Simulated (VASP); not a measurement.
Calculation: rev-vdW-DF2, VASP's PBE PAW potentials (set 64) (plane waves; VASP).

Input for VASP

**POSCAR**
```
PtTe2
1
    2.0377243103    -3.5294416474     0.0000000000
    2.0377243103     3.5294416474     0.0000000000
    0.0000000000     0.0000000000     5.2086018790
Te Pt
2 1
Direct
  0.3333330000   0.6666670000   0.2625590382
  0.6666670000   0.3333330000   0.7374409618
  0.0000000000   0.0000000000   0.0000000000
```

### INCAR
```
# general
SYSTEM    =  PtTe2
PREC      =  Accurate
ENCUT     =  520
LREAL     =  .False.
LASPH     =  .True.

# electronic loop
EDIFF     =  1E-7
NELM      =  100
ALGO      =  Normal
LMAXMIX   =  6

# smearing
ISMEAR    =  1
SIGMA     =  0.1

# functional
GGA       =  MK
LUSE_VDW  =  .True.
AGGAC     =  0.0
PARAM1    =  0.1234568
PARAM2    =  0.7114
ZAB_VDW   =  -1.8867

# ions
IBRION    =  2
NSW       =  30
ISIF      =  4
EDIFFG    =  -0.01

# output
LWAVE     =  .False.
LCHARG    =  .False.
```

**KPOINTS**
```
K-points
0
G
9 9 6
0 0 0
```

POTCAR, in this order: Te Pt (PBE.64 set). Program: vasp_std.

The resulting files:

File OUTCAR:
```
 ion  position               nearest neighbor table
   1  0.333  0.667  0.263-   3 2.72   3 2.72   3 2.72   2 3.41   2 3.41   2 3.41   2 3.61   2 3.61
                             2 3.61
   2  0.667  0.333  0.737-   3 2.72   3 2.72   3 2.72   1 3.41   1 3.41   1 3.41   1 3.61   1 3.61
                             1 3.61
   3  0.000  0.000  0.000-   1 2.72   2 2.72   2 2.72   1 2.72   2 2.72   1 2.72
  LATTYP: Found a hexagonal cell.
 ALAT       =     4.0754482830
 C/A-ratio  =     1.2780439150
 Subroutine PRICEL returns:
 Original cell was already a primitive cell.
 Subroutine GETGRP returns: Found 12 space group operations
The static configuration has the point symmetry D_3d.
The dynamic configuration has the point symmetry D_3d.
 Subroutine INISYM returns: Found 12 space group operations
 Subroutine IBZKPT returns following result:
 Found     62 irreducible k-points:

 Following reciprocal coordinates:
            Coordinates               Weight
  0.000000  0.000000  0.000000      1.000000
  0.111111 -0.000000  0.000000      6.000000
  0.222222  0.000000  0.000000      6.000000
  0.333333  0.000000  0.000000      6.000000
  0.444444  0.000000  0.000000      6.000000
...
```

### OSZICAR
```
       N       E                     dE             d eps       ncg     rms          rms(c)
DAV:   1     0.113709651070E+03    0.11371E+03   -0.93696E+03  1868   0.125E+03
DAV:   2    -0.407312133085E+01   -0.11778E+03   -0.11509E+03  2392   0.216E+02
DAV:   3    -0.850544653148E+01   -0.44323E+01   -0.43977E+01  2323   0.448E+01
DAV:   4    -0.856425478550E+01   -0.58808E-01   -0.58798E-01  2396   0.545E+00
DAV:   5    -0.856515357084E+01   -0.89879E-03   -0.89878E-03  2364   0.579E-01    0.127E+01
DAV:   6    -0.832433427649E+01    0.24082E+00   -0.24784E+00  1895   0.144E+01    0.859E+00
DAV:   7    -0.821281867786E+01    0.11152E+00   -0.62939E-01  1888   0.803E+00    0.372E+00
DAV:   8    -0.819135070695E+01    0.21468E-01   -0.67117E-02  2021   0.220E+00    0.103E+00
DAV:   9    -0.818915460092E+01    0.21961E-02   -0.94397E-03  2035   0.912E-01    0.468E-01
DAV:  10    -0.818920514747E+01   -0.50547E-04   -0.15050E-03  2182   0.268E-01    0.821E-02
DAV:  11    -0.818918275279E+01    0.22395E-04   -0.21304E-04  2049   0.116E-01    0.574E-02
DAV:  12    -0.818918407375E+01   -0.13210E-05   -0.13331E-05  2322   0.263E-02    0.360E-02
DAV:  13    -0.818918190682E+01    0.21669E-05   -0.51388E-06  1944   0.177E-02    0.706E-03
DAV:  14    -0.818918153848E+01    0.36834E-06   -0.17383E-06  2210   0.107E-02    0.114E-03
DAV:  15    -0.818918156377E+01   -0.25290E-07   -0.62915E-08  1035   0.188E-03
   1 F= -.81891816E+01 E0= -.81891053E+01  d E =-.818918E+01
       N       E                     dE             d eps       ncg     rms          rms(c)
DAV:   1    -0.818935402551E+01   -0.17249E-03   -0.88545E-03  1881   0.632E-01    0.817E-02
DAV:   2    -0.818931730376E+01    0.36722E-04   -0.28123E-04  2063   0.122E-01    0.336E-02
DAV:   3    -0.818930631153E+01    0.10992E-04   -0.20250E-05  2282   0.366E-02    0.186E-02
DAV:   4    -0.818930310510E+01    0.32064E-05   -0.10227E-05  2077   0.242E-02    0.112E-02
DAV:   5    -0.818930308345E+01    0.21652E-07   -0.17072E-06  2063   0.116E-02    0.263E-03
DAV:   6    -0.818930317120E+01   -0.87748E-07   -0.13210E-07  1078   0.294E-03
   2 F= -.81893032E+01 E0= -.81892184E+01  d E =-.121607E-03
       N       E                     dE             d eps       ncg     rms          rms(c)
DAV:   1    -0.818940622491E+01   -0.10314E-03   -0.87152E-03  1895   0.627E-01    0.810E-02
DAV:   2    -0.818936987658E+01    0.36348E-04   -0.27784E-04  2063   0.121E-01    0.336E-02
DAV:   3    -0.818935907241E+01    0.10804E-04   -0.20028E-05  2268   0.364E-02    0.186E-02
DAV:   4    -0.818935591622E+01    0.31562E-05   -0.10136E-05  2077   0.240E-02    0.112E-02
DAV:   5    -0.818935589984E+01    0.16372E-07   -0.16883E-06  2049   0.115E-02    0.262E-03
DAV:   6    -0.818935598962E+01   -0.89777E-07   -0.13077E-07  1078   0.293E-03
   3 F= -.81893560E+01 E0= -.81892630E+01  d E =-.174426E-03
```

**OUTCAR**
```
------------------------ aborting loop because EDIFF is reached ----------------------------------------
  FORCE on cell =-STRESS in cart. coord.  units (eV):
  Direction    XX          YY          ZZ          XY          YZ          ZX
  --------------------------------------------------------------------------------------
  Total        0.0602088      0.0602088      0.0784912      0.0000000      0.0000000      0.0000000
  in kB        1.2875624      1.2875621      1.6785292      0.0000000      0.0000000      0.0000000
  external PRESSURE =       1.4178846 kB  Pullay stress =       0.0000000 kB
  volume of cell :       74.92
      direct lattice vectors                 reciprocal lattice vectors
     2.035884248 -3.526254568  0.000000000     0.245593530 -0.141793507  0.000000000
     2.035884248  3.526254568  0.000000000     0.245593530  0.141793507  0.000000000
    -0.000000000  0.000000000  5.218021353     0.000000000  0.000000000  0.191643524
  FREE ENERGIE OF THE ION-ELECTRON SYSTEM (eV)
  ---------------------------------------------------
  free  energy   TOTEN  =        -8.1893559896 eV

  energy  without entropy=       -8.1890770994  energy(sigma->0) =       -8.18926303

 reached required accuracy - stopping structural energy minimisation
```
(Selected blocks of OUTCAR.)

### CONTCAR
```
PtTe2
   1.00000000000000
     2.0358842484118140   -3.5262545678435200    0.0000000000000000
     2.0358842484118140    3.5262545678435200    0.0000000000000000
    -0.0000000000000000    0.0000000000000000    5.2180213534144011
  Te              Pt
     2     1
Direct
     0.3333330000000032    0.6666669999999968    0.2620346129144445
     0.6666669999999968    0.3333330000000032    0.7379653870855555
     0.0000000000000000    0.0000000000000000    0.0000000000000000
```

The compound is PtTe2 in the 1T layered structure. This run relaxes it. Symmetry was kept, so distortions that lower it aren't found.
